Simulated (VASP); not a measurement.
Computed with PBE GGA, VASP's PBE PAW potentials (set 64) (plane waves; VASP 6.6.1).

The input files of a VASP run:

### POSCAR
```
Cd32Te31
1
   13.2498873623     0.0000000000     0.0000000000
    0.0000000000    13.2498873623    -0.0000000000
   -0.0000000000    -0.0000000000    13.2498873623
Cd Te
32 31
Direct
  0.5000000000   0.0000000000   0.0000000000
  0.7500000000   0.2500000000   0.0000000000
  0.7500000000   0.0000000000   0.2500000000
  0.0000000000   0.0000000000   0.0000000000
  0.2500000000   0.2500000000   0.0000000000
  0.5000000000   0.5000000000   0.0000000000
  0.7500000000   0.7500000000   0.0000000000
  0.2500000000   0.0000000000   0.2500000000
  0.4981260000   0.2466770000   0.2532960000
  0.7503600000   0.5036060000   0.2530660000
  0.5000000000   0.0000000000   0.5000000000
  0.7534390000   0.2537240000   0.4984680000
  0.7500000000   0.0000000000   0.7500000000
  0.0000000000   0.5000000000   0.0000000000
  0.2500000000   0.7500000000   0.0000000000
  0.0000000000   0.2500000000   0.2500000000
  0.2500000000   0.5000000000   0.2500000000
  0.5000000000   0.7500000000   0.2500000000
  0.0000000000   0.0000000000   0.5000000000
  0.2500000000   0.2500000000   0.5000000000
  0.5009370000   0.5036140000   0.5012780000
  0.7500000000   0.7500000000   0.5000000000
  0.2500000000   0.0000000000   0.7500000000
  0.5000000000   0.2500000000   0.7500000000
  0.7500000000   0.5000000000   0.7500000000
  0.0000000000   0.7500000000   0.2500000000
  0.0000000000   0.5000000000   0.5000000000
  0.2500000000   0.7500000000   0.5000000000
  0.0000000000   0.2500000000   0.7500000000
  0.2500000000   0.5000000000   0.7500000000
  0.5000000000   0.7500000000   0.7500000000
  0.0000000000   0.7500000000   0.7500000000
  0.6250000000   0.1250000000   0.1250000000
  0.8750000000   0.3750000000   0.1250000000
  0.8750000000   0.1250000000   0.3750000000
  0.1250000000   0.1250000000   0.1250000000
  0.3750000000   0.3750000000   0.1250000000
  0.6250000000   0.6250000000   0.1250000000
  0.8750000000   0.8750000000   0.1250000000
  0.3750000000   0.1250000000   0.3750000000
  0.8750000000   0.6250000000   0.3750000000
  0.6250000000   0.1250000000   0.6250000000
  0.8750000000   0.3750000000   0.6250000000
  0.8750000000   0.1250000000   0.8750000000
  0.1250000000   0.6250000000   0.1250000000
  0.3750000000   0.8750000000   0.1250000000
  0.1250000000   0.3750000000   0.3750000000
  0.3750000000   0.6250000000   0.3750000000
  0.6250000000   0.8750000000   0.3750000000
  0.1250000000   0.1250000000   0.6250000000
  0.3750000000   0.3750000000   0.6250000000
  0.6250000000   0.6250000000   0.6250000000
  0.8750000000   0.8750000000   0.6250000000
  0.3750000000   0.1250000000   0.8750000000
  0.6250000000   0.3750000000   0.8750000000
  0.8750000000   0.6250000000   0.8750000000
  0.1250000000   0.8750000000   0.3750000000
  0.1250000000   0.6250000000   0.6250000000
  0.3750000000   0.8750000000   0.6250000000
  0.1250000000   0.3750000000   0.8750000000
  0.3750000000   0.6250000000   0.8750000000
  0.6250000000   0.8750000000   0.8750000000
  0.1250000000   0.8750000000   0.8750000000
```

### INCAR
```
# general
SYSTEM =Cd32Te31
PREC   =Normal
ENCUT  =400
LREAL  =Auto   # projection in real space or not
LASPH  =.True.   # aspherical one-centre terms
ISYM   =0
NELECT =571.0

# electronic loop
EDIFF  =1E-5   # SCF stop (eV)
NELM   =100   # most electronic steps
NELMIN =4
ALGO   =Fast
LMAXMIX=4   # l cut-off of mixed one-centre charges

# smearing
ISMEAR =0   # Gaussian
SIGMA  =0.05

# functional
GGA    =PE   # PBE

# spin
ISPIN  =2
MAGMOM =63*0.0159
NUPDOWN=1

# ions
IBRION =2   # conjugate gradients
NSW    =60   # most ionic steps
ISIF   =2
EDIFFG =-0.03   # ionic stop

# output
LWAVE  =.False.
LCHARG =.False.
LORBIT =10
```

**KPOINTS**
```
K-points
0
gamma
  1 1 1
0 0 0
```

POTCAR, in this order: Cd Te (PBE.64 set). Program: vasp_gam.

The run wrote:

File OUTCAR:
```
 ion  position               nearest neighbor table
   1  0.500  0.000  0.000-  33 2.87  46 2.87  54 2.87  62 2.87
   2  0.750  0.250  0.000-  33 2.87  34 2.87  44 2.87  55 2.87
   3  0.750  0.000  0.250-  33 2.87  35 2.87  39 2.87  49 2.87
   4  0.000  0.000  0.000-  36 2.87  39 2.87  44 2.87  63 2.87
   5  0.250  0.250  0.000-  36 2.87  37 2.87  54 2.87  60 2.87
   6  0.500  0.500  0.000-  37 2.87  38 2.87  55 2.87  61 2.87
   7  0.750  0.750  0.000-  38 2.87  39 2.87  56 2.87  62 2.87
   8  0.250  0.000  0.250-  36 2.87  40 2.87  46 2.87  57 2.87
   9  0.498  0.247  0.253-  40 2.80  33 2.88  37 2.91
  10  0.750  0.504  0.253-  41 2.82  38 2.87  34 2.92
  11  0.500  0.000  0.500-  40 2.87  42 2.87  49 2.87  59 2.87
  12  0.753  0.254  0.498-  43 2.83  35 2.86  42 2.94
  13  0.750  0.000  0.750-  42 2.87  44 2.87  53 2.87  62 2.87
  14  0.000  0.500  0.000-  34 2.87  45 2.87  56 2.87  60 2.87
  15  0.250  0.750  0.000-  45 2.87  46 2.87  61 2.87  63 2.87
  16  0.000  0.250  0.250-  34 2.87  35 2.87  36 2.87  47 2.87
  17  0.250  0.500  0.250-  37 2.87  45 2.87  47 2.87  48 2.87
  18  0.500  0.750  0.250-  38 2.87  46 2.87  48 2.87  49 2.87
  19  0.000  0.000  0.500-  35 2.87  50 2.87  53 2.87  57 2.87
  20  0.250  0.250  0.500-  40 2.87  47 2.87  50 2.87  51 2.87
  21  0.501  0.504  0.501-  52 2.82  48 2.86  51 2.89
  22  0.750  0.750  0.500-  41 2.87  49 2.87  52 2.87  53 2.87
  23  0.250  0.000  0.750-  50 2.87  54 2.87  59 2.87  63 2.87
  24  0.500  0.250  0.750-  42 2.87  51 2.87  54 2.87  55 2.87
...
```

### OSZICAR
```
       N       E                     dE             d eps       ncg     rms          rms(c)
DAV:   1     0.467866761945E+04    0.46787E+04   -0.24352E+05  1404   0.126E+03
DAV:   2     0.243906845220E+03   -0.44348E+04   -0.42359E+04  1522   0.351E+02
DAV:   3    -0.142224459166E+03   -0.38613E+03   -0.38123E+03  1553   0.103E+02
DAV:   4    -0.151714378162E+03   -0.94899E+01   -0.94561E+01  1528   0.145E+01
DAV:   5    -0.151937977691E+03   -0.22360E+00   -0.22352E+00  1576   0.212E+00    0.307E+01
RMM:   6    -0.144432369055E+03    0.75056E+01   -0.17327E+01  1372   0.632E+00    0.232E+01
RMM:   7    -0.144022263806E+03    0.41011E+00   -0.85173E+00  1372   0.294E+00    0.711E+00
RMM:   8    -0.144003302743E+03    0.18961E-01   -0.48965E-01  1373   0.119E+00    0.313E+00
RMM:   9    -0.143981307262E+03    0.21995E-01   -0.58087E-02  1372   0.340E-01    0.174E+00
RMM:  10    -0.143979593714E+03    0.17135E-02   -0.55100E-02  1373   0.264E-01    0.509E-01
RMM:  11    -0.143979676104E+03   -0.82391E-04   -0.51473E-03  1392   0.967E-02    0.156E-01
RMM:  12    -0.143980045868E+03   -0.36976E-03   -0.11514E-03  1414   0.471E-02    0.926E-02
RMM:  13    -0.143980261869E+03   -0.21600E-03   -0.35868E-04  1379   0.292E-02    0.384E-02
RMM:  14    -0.143980280292E+03   -0.18423E-04   -0.86881E-05  1060   0.128E-02    0.381E-02
RMM:  15    -0.143980279920E+03    0.37178E-06   -0.17339E-05   880   0.557E-03
   1 F= -.14398028E+03 E0= -.14398028E+03  d E =-.143980E+03  mag=     1.0000
       N       E                     dE             d eps       ncg     rms          rms(c)
DAV:   1    -0.144004324140E+03   -0.24044E-01   -0.89933E+00  1448   0.450E+00    0.690E-01
RMM:   2    -0.144010462328E+03   -0.61382E-02   -0.75096E-02  1372   0.448E-01    0.158E-01
RMM:   3    -0.144011391583E+03   -0.92926E-03   -0.10480E-02  1373   0.171E-01    0.124E-01
RMM:   4    -0.144011440187E+03   -0.48604E-04   -0.15570E-03  1376   0.659E-02    0.894E-02
RMM:   5    -0.144011448851E+03   -0.86641E-05   -0.43867E-04  1368   0.332E-02    0.295E-02
RMM:   6    -0.144011459763E+03   -0.10912E-04   -0.94277E-05  1121   0.132E-02    0.162E-02
RMM:   7    -0.144011459161E+03    0.60148E-06   -0.17146E-05   856   0.607E-03
   2 F= -.14401146E+03 E0= -.14401146E+03  d E =-.311792E-01  mag=     1.0000
       N       E                     dE             d eps       ncg     rms          rms(c)
DAV:   1    -0.144010252911E+03    0.12069E-02   -0.31064E+01  1400   0.836E+00    0.129E+00
RMM:   2    -0.144031381443E+03   -0.21129E-01   -0.25850E-01  1372   0.836E-01    0.288E-01
RMM:   3    -0.144034566757E+03   -0.31853E-02   -0.35829E-02  1372   0.318E-01    0.225E-01
RMM:   4    -0.144034750922E+03   -0.18416E-03   -0.53210E-03  1378   0.123E-01    0.171E-01
RMM:   5    -0.144034773202E+03   -0.22280E-04   -0.15121E-03  1374   0.617E-02    0.569E-02
RMM:   6    -0.144034812495E+03   -0.39293E-04   -0.31203E-04  1286   0.245E-02    0.289E-02
RMM:   7    -0.144034809633E+03    0.28615E-05   -0.56172E-05  1043   0.112E-02
   3 F= -.14403481E+03 E0= -.14403481E+03  d E =-.545297E-01  mag=     1.0000
       N       E                     dE             d eps       ncg     rms          rms(c)
DAV:   1    -0.144034775409E+03    0.37086E-04   -0.35733E-02  1480   0.284E-01    0.481E-02
RMM:   2    -0.144034798016E+03   -0.22606E-04   -0.29034E-04  1365   0.279E-02    0.121E-02
RMM:   3    -0.144034801544E+03   -0.35288E-05   -0.40687E-05   911   0.106E-02    0.669E-03
RMM:   4    -0.144034801739E+03   -0.19422E-06   -0.57886E-06   755   0.385E-03
   4 F= -.14403480E+03 E0= -.14403480E+03  d E =-.545218E-01  mag=     1.0000
       N       E                     dE             d eps       ncg     rms          rms(c)
DAV:   1    -0.144037268380E+03   -0.24668E-02   -0.19833E+00  1400   0.225E+00    0.240E-01
RMM:   2    -0.144038321700E+03   -0.10533E-02   -0.12548E-02  1372   0.203E-01    0.618E-02
RMM:   3    -0.144038471871E+03   -0.15017E-03   -0.17470E-03  1372   0.768E-02    0.521E-02
RMM:   4    -0.144038470782E+03    0.10893E-05   -0.25918E-04  1372   0.288E-02    0.353E-02
RMM:   5    -0.144038470941E+03   -0.15921E-06   -0.74140E-05  1255   0.145E-02
   5 F= -.14403847E+03 E0= -.14403847E+03  d E =-.366920E-02  mag=     1.0000
       N       E                     dE             d eps       ncg     rms          rms(c)
DAV:   1    -0.144039418526E+03   -0.94774E-03   -0.15261E+00  1448   0.198E+00    0.208E-01
RMM:   2    -0.144040234050E+03   -0.81552E-03   -0.97918E-03  1372   0.179E-01    0.556E-02
RMM:   3    -0.144040355362E+03   -0.12131E-03   -0.13814E-03  1372   0.682E-02    0.484E-02
RMM:   4    -0.144040355497E+03   -0.13501E-06   -0.20686E-04  1374   0.257E-02    0.317E-02
RMM:   5    -0.144040356702E+03   -0.12049E-05   -0.59259E-05  1113   0.129E-02
   6 F= -.14404036E+03 E0= -.14404036E+03  d E =-.555496E-02  mag=     1.0000
       N       E                     dE             d eps       ncg     rms          rms(c)
DAV:   1    -0.144036878260E+03    0.34772E-02   -0.60990E+00  1400   0.395E+00    0.419E-01
RMM:   2    -0.144040129729E+03   -0.32515E-02   -0.38862E-02  1372   0.358E-01    0.110E-01
RMM:   3    -0.144040602393E+03   -0.47266E-03   -0.54385E-03  1372   0.135E-01    0.938E-02
RMM:   4    -0.144040601493E+03    0.90023E-06   -0.80952E-04  1373   0.510E-02    0.630E-02
RMM:   5    -0.144040603566E+03   -0.20729E-05   -0.23333E-04  1372   0.257E-02    0.203E-02
RMM:   6    -0.144040608176E+03   -0.46100E-05   -0.43175E-05   994   0.960E-03
   7 F= -.14404061E+03 E0= -.14404061E+03  d E =-.580644E-02  mag=     1.0000
       N       E                     dE             d eps       ncg     rms          rms(c)
DAV:   1    -0.144040146438E+03    0.45713E-03   -0.15040E+00  1400   0.196E+00    0.212E-01
RMM:   2    -0.144040938599E+03   -0.79216E-03   -0.94427E-03  1372   0.177E-01    0.541E-02
RMM:   3    -0.144041050761E+03   -0.11216E-03   -0.13155E-03  1372   0.668E-02    0.430E-02
RMM:   4    -0.144041049901E+03    0.85979E-06   -0.19452E-04  1372   0.251E-02    0.296E-02
RMM:   5    -0.144041049636E+03    0.26507E-06   -0.54438E-05  1088   0.125E-02
   8 F= -.14404105E+03 E0= -.14404105E+03  d E =-.624790E-02  mag=     1.0000
       N       E                     dE             d eps       ncg     rms          rms(c)
DAV:   1    -0.144041005783E+03    0.44118E-04   -0.74535E-02  1432   0.436E-01    0.490E-02
RMM:   2    -0.144041044012E+03   -0.38229E-04   -0.44744E-04  1372   0.386E-02    0.119E-02
RMM:   3    -0.144041048623E+03   -0.46110E-05   -0.59470E-05  1154   0.143E-02    0.851E-03
RMM:   4    -0.144041048493E+03    0.12950E-06   -0.83926E-06   731   0.511E-03
   9 F= -.14404105E+03 E0= -.14404105E+03  d E =-.624675E-02  mag=     1.0000
       N       E                     dE             d eps       ncg     rms          rms(c)
DAV:   1    -0.144041653311E+03   -0.60469E-03   -0.24507E+00  1400   0.250E+00    0.233E-01
RMM:   2    -0.144042910688E+03   -0.12574E-02   -0.14648E-02  1372   0.221E-01    0.588E-02
RMM:   3    -0.144043095038E+03   -0.18435E-03   -0.20480E-03  1372   0.835E-02    0.540E-02
RMM:   4    -0.144043095982E+03   -0.94391E-06   -0.29224E-04  1374   0.312E-02    0.383E-02
RMM:   5    -0.144043094879E+03    0.11026E-05   -0.83631E-05  1324   0.157E-02
  10 F= -.14404309E+03 E0= -.14404309E+03  d E =-.204639E-02  mag=     1.0000
```

OUTCAR:
```
------------------------ aborting loop because EDIFF is reached ----------------------------------------
  FORCE on cell =-STRESS in cart. coord.  units (eV):
  Direction    XX          YY          ZZ          XY          YZ          ZX
  --------------------------------------------------------------------------------------
  Total        9.6269534      9.6194459      9.6253523      0.0792534      0.0806014     -0.0490657
  in kB        6.6307536      6.6255827      6.6296509      0.0545873      0.0555158     -0.0337950
  external PRESSURE =       6.6286624 kB  Pullay stress =       0.0000000 kB
  volume of cell :     2326.14
      direct lattice vectors                 reciprocal lattice vectors
    13.249887362  0.000000000  0.000000000     0.075472340  0.000000000  0.000000000
     0.000000000 13.249887362  0.000000000     0.000000000  0.075472340  0.000000000
     0.000000000  0.000000000 13.249887362     0.000000000  0.000000000  0.075472340
  FREE ENERGIE OF THE ION-ELECTRON SYSTEM (eV)
  ---------------------------------------------------
  free  energy   TOTEN  =      -144.0430948793 eV

  energy  without entropy=     -144.0430948793  energy(sigma->0) =     -144.04309488

 total charge

# of ion       s       p       d       tot
------------------------------------------
    1        0.468   0.279   9.529  10.276
    2        0.470   0.284   9.529  10.283
    3        0.470   0.284   9.529  10.283
    4        0.469   0.282   9.529  10.281
    5        0.468   0.278   9.529  10.276
    6        0.470   0.284   9.529  10.283
    7        0.468   0.278   9.529  10.276
    8        0.468   0.278   9.529  10.276
    9        0.492   0.237   9.529  10.258
   10        0.492   0.236   9.529  10.257
   11        0.470   0.284   9.529  10.283
   12        0.492   0.234   9.529  10.255
   13        0.468   0.278   9.529  10.276
   14        0.468   0.278   9.529  10.276
   15        0.469   0.282   9.529  10.280
   16        0.470   0.284   9.529  10.283
   17        0.470   0.284   9.529  10.283
   18        0.470   0.284   9.529  10.283
   19        0.468   0.279   9.529  10.276
   20        0.470   0.284   9.529  10.283
   21        0.492   0.238   9.529  10.258
   22        0.470   0.285   9.529  10.284
   23        0.469   0.282   9.529  10.280
   24        0.470   0.284   9.529  10.282
   25        0.470   0.284   9.529  10.283
   26        0.468   0.279   9.529  10.276
   27        0.470   0.285   9.529  10.284
   28        0.468   0.279   9.529  10.276
   29        0.468   0.279   9.529  10.276
   30        0.468   0.279   9.529  10.276
   31        0.468   0.279   9.529  10.276
   32        0.469   0.281   9.529  10.280
   33        1.359   2.032   0.017   3.409
   34        1.359   2.032   0.017   3.409
   35        1.359   2.031   0.017   3.408
   36        1.357   2.041   0.017   3.415
   37        1.359   2.032   0.017   3.409
   38        1.359   2.032   0.017   3.408
   39        1.357   2.041   0.017   3.415
   40        1.359   2.032   0.017   3.409
   41        1.359   2.032   0.018   3.409
   42        1.359   2.032   0.018   3.409
   43        1.359   2.032   0.017   3.409
   44        1.357   2.040   0.017   3.415
   45        1.357   2.041   0.017   3.415
   46        1.357   2.041   0.017   3.415
   47        1.360   2.042   0.017   3.420
   48        1.359   2.032   0.017   3.409
   49        1.360   2.042   0.017   3.420
   50        1.357   2.041   0.017   3.415
   51        1.359   2.032   0.017   3.409
   52        1.359   2.032   0.018   3.409
   53        1.357   2.041   0.017   3.415
   54        1.357   2.040   0.017   3.415
   55        1.360   2.042   0.017   3.420
   56        1.357   2.041   0.017   3.415
   57        1.363   2.028   0.016   3.407
   58        1.357   2.041   0.017   3.416
   59        1.357   2.041   0.017   3.415
   60        1.362   2.028   0.016   3.407
   61        1.357   2.041   0.017   3.415
   62        1.362   2.028   0.016   3.407
   63        1.360   2.041   0.017   3.418
--------------------------------------------------
tot         57.232  71.947 305.463 434.643

 magnetization (x)

# of ion       s       p       d       tot
------------------------------------------
    1       -0.001   0.000   0.000   0.000
    2        0.013   0.001  -0.000   0.013
    3        0.013   0.001  -0.000   0.013
    4        0.008   0.000  -0.000   0.008
    5       -0.001   0.000   0.000   0.000
    6        0.013   0.001  -0.000   0.013
    7       -0.001   0.000   0.000   0.000
    8       -0.001   0.000   0.000   0.000
    9        0.002   0.011  -0.001   0.012
   10        0.003   0.011  -0.001   0.013
   11        0.013   0.001  -0.000   0.013
   12        0.004   0.012  -0.001   0.015
   13       -0.001   0.000   0.000   0.000
   14       -0.001   0.000   0.000   0.000
   15        0.008   0.000  -0.000   0.008
   16        0.013   0.001  -0.000   0.013
   17        0.013   0.001  -0.000   0.013
   18        0.013   0.001  -0.000   0.013
...
```
(Selected blocks of OUTCAR.)

### CONTCAR
```
Cd32Te31
   1.00000000000000
    13.2498873623000009    0.0000000000000000    0.0000000000000000
     0.0000000000000000   13.2498873623000009    0.0000000000000000
     0.0000000000000000    0.0000000000000000   13.2498873623000009
  Cd              Te
    32    31
Direct
     0.4994083677213250    0.0005037337637763    0.0004499137177016
     0.7498045901295243    0.2506188217999115    0.9994176808158872
     0.7496273396150983    0.9991506061487755    0.2502408884856238
     0.0002223752787098    0.9997955094511186    0.9997228378828265
     0.2504951102030528    0.2496946849832315    0.0005514765919488
     0.5002905568517902    0.4993851839355979    0.9991993752313695
     0.7504446826629415    0.7496446728559624    0.0003926202766822
     0.2501843600804123    0.0000891320786813    0.2495581639197925
     0.4985684664212932    0.2481254621996588    0.2502606120091246
     0.7504908529260118    0.5013255908199791    0.2506598842084765
     0.5011566336542175    0.9990486437256068    0.5005373992766139
     0.7505556970363004    0.2515201360175643    0.4990644647722940
     0.7501344248898205    0.0007902627666578    0.7492924214003263
     0.9992979298858765    0.5003694154679980    0.0006931270426536
     0.2496307155422129    0.7503334744296098    0.9996707615228961
     0.0006654735815657    0.2504619642048229    0.2500575758417159
     0.2492284360834711    0.4994368986087603    0.2501000352975686
     0.5004051641355960    0.7508643424680667    0.2501789618933694
     0.9995352456116464    0.0004348182801361    0.5006999337188136
     0.2491481685908640    0.2507168620575043    0.5001295839794477
     0.4994999140106361    0.5017314070577674    0.5011597393679976
     0.7498412959615696    0.7512107366441393    0.4997141667185995
     0.2496849977799881    0.9997384174675159    0.7503299746530988
     0.5006922583634810    0.2500321210556140    0.7503971528642561
     0.7497960311237603    0.4996933494238948    0.7510852779893726
     0.9998233003161368    0.7497500758764921    0.2495734813947344
     0.0015470764656708    0.4996526841417294    0.4998564317827118
     0.2503366670272799    0.7496343936403514    0.5005194515227890
     0.9997105135848285    0.2495219341499979    0.7497241665801432
     0.2504211337520341    0.5005210373995373    0.7495844289480954
     0.4994081542205009    0.7498170351547278    0.7497962587269625
     0.0002482803275334    0.7503256041792151    0.7503044743059533
     0.6255740058268073    0.1264946125210681    0.1265252457562604
     0.8730534593363114    0.3749193179321156    0.1270482748172040
     0.8738121326258061    0.1264116569618239    0.3741568990751506
     0.1248764963916890    0.1252477247643653    0.1250105102568619
     0.3768697830720737    0.3752348515281191    0.1267466439339341
     0.6243299744868699    0.6236092725495097    0.1263978276120472
     0.8748579294224907    0.8751470054502402    0.1250693813624478
     0.3758345710969854    0.1256463435371989    0.3766305280063450
     0.8742069565414653    0.6241575171280044    0.3763438159368567
     0.6253451441605327    0.1273739060384914    0.6226639467247634
     0.8741614132684182    0.3761660140701102    0.6239830701379306
     0.8747269969983386    0.1252448744633129    0.8752637761419571
     0.1251457722814351    0.6247557710561169    0.1250814617786563
     0.3750899576805518    0.8749550228908928    0.1250551333287070
     0.1250294990384555    0.3749489885610038    0.3748659382669852
     0.3763387806790918    0.6237542947036731    0.3741864571364770
     0.6249636279716262    0.8750449027976418    0.3749848972283286
     0.1250776494959693    0.1251972511664304    0.6250164666721115
     0.3767863853781029    0.3747082212884025    0.6235214025876114
     0.6259848775982295    0.6241292449610097    0.6240446100474334
     0.8748956398335493    0.8751762132509405    0.6250809260022737
     0.3752430596228521    0.1252748251566713    0.8747781200719627
     0.6248745395467730    0.3748515023787219    0.8750087395550978
     0.8749233665674472    0.6249264658573531    0.8751208556460067
     0.1249813822852070    0.8750107852905303    0.3750849171901565
     0.1251431255111671    0.6250160258139902    0.6250264269311565
     0.3752079492126682    0.8751518306363977    0.6250354296563245
     0.1251201998800653    0.3750520744989183    0.8751873934794260
     0.3751274541951239    0.6247462463544970    0.8752552742522904
     0.6250008335085406    0.8752897727202458    0.8750056268177893
     0.1249748226502074    0.8750394514177938    0.8750052808495977
```

The cell is charged, with a uniform compensating background. The supercell is sampled at Γ alone, which is coarse: total energies, pressure and levels can be off, energies of defects by several tenths of an eV.

The cell is a supercell with a defect, built from CdTe (zinc blende): vac_Te, charge -1. The unpaired electron is spread over the supercell, not held at the vacancy: the four Cd atoms next to it carry 0.012 to 0.015 μB each, and many Cd atoms farther away 0.013 μB. The run thus doesn't show a localised -1 state of the vacancy.
